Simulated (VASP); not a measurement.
Given:

```yaml
crystal:
  lattice:
    - [0.00000, 2.24131, 2.24131]
    - [2.24131, 0.00000, 2.24131]
    - [2.24131, 2.24131, 0.00000]
  atoms:
    - { symbol: Nb, position: [0.00000, 0.00000, 0.00000] }
    - { symbol: C, position: [0.50000, 0.50000, 0.50000] }
```

The numbers are results of PBE GGA, VASP's PBE PAW potentials (set 64) (plane waves; VASP), not measurements. Run with 600 eV cut-off, 14×14×14 Γ-centred mesh, first-order Methfessel-Paxton smearing of 0.10 eV, potentials Nb_sv C.

Stress in GPa, positive for a compressed cell; the cube axes lie along x, y and z, and the ions stay on their sites.

```json
[
 {"strain": "none", "σxx": "-0.09", "σyy": "-0.09", "σzz": "-0.09"},
 {"strain": "εxx = +2.0 %, εyy = +2.0 %", "σxx": "-13.88", "σyy": "-13.88", "σzz": "-4.61"},
 {"strain": "εxx = -1.5 %, εyy = -1.5 %, εzz = -1.5 %", "σxx": "14.91", "σyy": "14.91", "σzz": "14.91"},
 {"strain": "εxx = +1.0 %, εyy = +1.0 %", "σxx": "-7.36", "σyy": "-7.36", "σzz": "-2.57"}
]
```

Task: Fit C11 and C12 to these rows, and predict the stress for εxx = -3.0 %, εyy = -3.0 %.

Result: Least squares on Δσ_i = −C11 ε_i − C12 (ε_j + ε_k) over all components shown gives C11 = 613 GPa and C12 = 147 GPa, and so σxx, σyy, σzz = 22.71, 22.71, 8.71 GPa. The run gave 28.30, 28.30, 7.56 GPa; the difference holds the non-linear terms and numerical noise.

Left out are shears, moved atoms, failed runs and, from the fit, strains over 2.5 %.

The compound is NbC in the rock salt structure. The electron count is odd and the run is not spin-polarised, which forces a metal.
